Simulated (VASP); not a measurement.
Level of theory: LDA (Ceperley-Alder, Perdew-Zunger), VASP's LDA PAW potentials (set 64) (plane waves; VASP 6.6.1).

VASP input:

KPOINTS:
```
Automatic mesh
0
Gamma
16 16 16
0 0 0
```

**INCAR**
```
LMAXMIX  =  4   # l cut-off of mixed one-centre charges
EDIFFG  =  -0.02
PSTRESS  =  300   # kbar
PREC  =  Accurate
ENCUT  =  620
IBRION  =  2   # conjugate gradients
ISMEAR  =  1
ISIF  =  3   # ions, shape and volume
SYSTEM  =  VN
NSW  =  40
EDIFF  =  1E-6
LCHARG  =  F
SIGMA  =  0.1   # width (eV)
LWAVE  =  F
ALGO  =  Normal   # blocked Davidson
NELM  =  100   # most electronic steps
LREAL  =  F   # projection in real space or not
LASPH  =  T   # aspherical one-centre terms
```

POSCAR:
```
VN
1
    0.0000000000     1.9764984928     1.9764984928
    1.9764984928     0.0000000000     1.9764984928
    1.9764984928     1.9764984928     0.0000000000
V N
1 1
Direct
  0.0000000000   0.0000000000   0.0000000000
  0.5000000000   0.5000000000   0.5000000000
```

POTCAR, in this order: V_sv N (LDA.64 set). Program: vasp_std.

The run wrote:

OSZICAR:
```
       N       E                     dE             d eps       ncg     rms          rms(c)
DAV:   1     0.161200259119E+03    0.16120E+03   -0.11227E+04  3791   0.182E+03
DAV:   2    -0.190188667839E+02   -0.18022E+03   -0.17430E+03  4050   0.460E+02
DAV:   3    -0.265239134273E+02   -0.75050E+01   -0.74081E+01  4013   0.963E+01
DAV:   4    -0.266277963097E+02   -0.10388E+00   -0.10366E+00  4250   0.101E+01
DAV:   5    -0.266290998850E+02   -0.13036E-02   -0.13034E-02  4166   0.101E+00    0.386E+01
DAV:   6    -0.223323883225E+02    0.42967E+01   -0.29476E+01  4703   0.757E+01    0.960E+00
DAV:   7    -0.215526417943E+02    0.77975E+00   -0.61636E+00  4460   0.348E+01    0.127E+01
DAV:   8    -0.214700967732E+02    0.82545E-01   -0.79748E-01  4061   0.141E+01    0.270E+00
DAV:   9    -0.214240330885E+02    0.46064E-01   -0.12598E-01  4524   0.566E+00    0.304E-01
DAV:  10    -0.214239775276E+02    0.55561E-04   -0.61164E-03  3945   0.936E-01    0.230E-01
DAV:  11    -0.214239052686E+02    0.72259E-04   -0.22588E-04  3900   0.204E-01    0.372E-02
DAV:  12    -0.214239068562E+02   -0.15876E-05   -0.43396E-05  3915   0.588E-02    0.408E-02
DAV:  13    -0.214239032847E+02    0.35715E-05   -0.13735E-05  3860   0.292E-02    0.674E-03
DAV:  14    -0.214239033227E+02   -0.37936E-07   -0.45839E-07  1885   0.979E-03
   1 F= -.18532357E+02 E0= -.18532362E+02  d E =-.185324E+02
```

**OUTCAR**
```
------------------------ aborting loop because EDIFF is reached ----------------------------------------
  FORCE on cell =-STRESS in cart. coord.  units (eV):
  Direction    XX          YY          ZZ          XY          YZ          ZX
  --------------------------------------------------------------------------------------
  Total        2.8702359      2.8702359      2.8702359     -0.0000000     -0.0000000      0.0000000
  in kB      297.7890453    297.7890453    297.7890453     -0.0000000     -0.0000000      0.0000000
  external PRESSURE =      -2.2109547 kB  Pullay stress =     300.0000000 kB
  volume of cell :       15.44
      direct lattice vectors                 reciprocal lattice vectors
     0.000000000  1.976498493  1.976498493    -0.252972619  0.252972619  0.252972619
     1.976498493  0.000000000  1.976498493     0.252972619 -0.252972619  0.252972619
     1.976498493  1.976498493  0.000000000     0.252972619  0.252972619 -0.252972619
  FREE ENERGIE OF THE ION-ELECTRON SYSTEM (eV)
  ---------------------------------------------------
  free  energy   TOTEN  =       -21.4239033227 eV

  energy  without entropy=      -21.4239164291  energy(sigma->0) =      -21.42390769
  enthalpy is  TOTEN    =       -18.5323571572 eV   P V=        2.8915461655

 reached required accuracy - stopping structural energy minimisation
```
(Selected blocks of OUTCAR.)

The compound is VN in the rock salt structure, which distorts at low temperature. It was relaxed first under an external pressure of 30 GPa. The run is not spin-polarised, so no magnetic state was tried. VASP warned that the highest band is occupied, so more bands are needed.
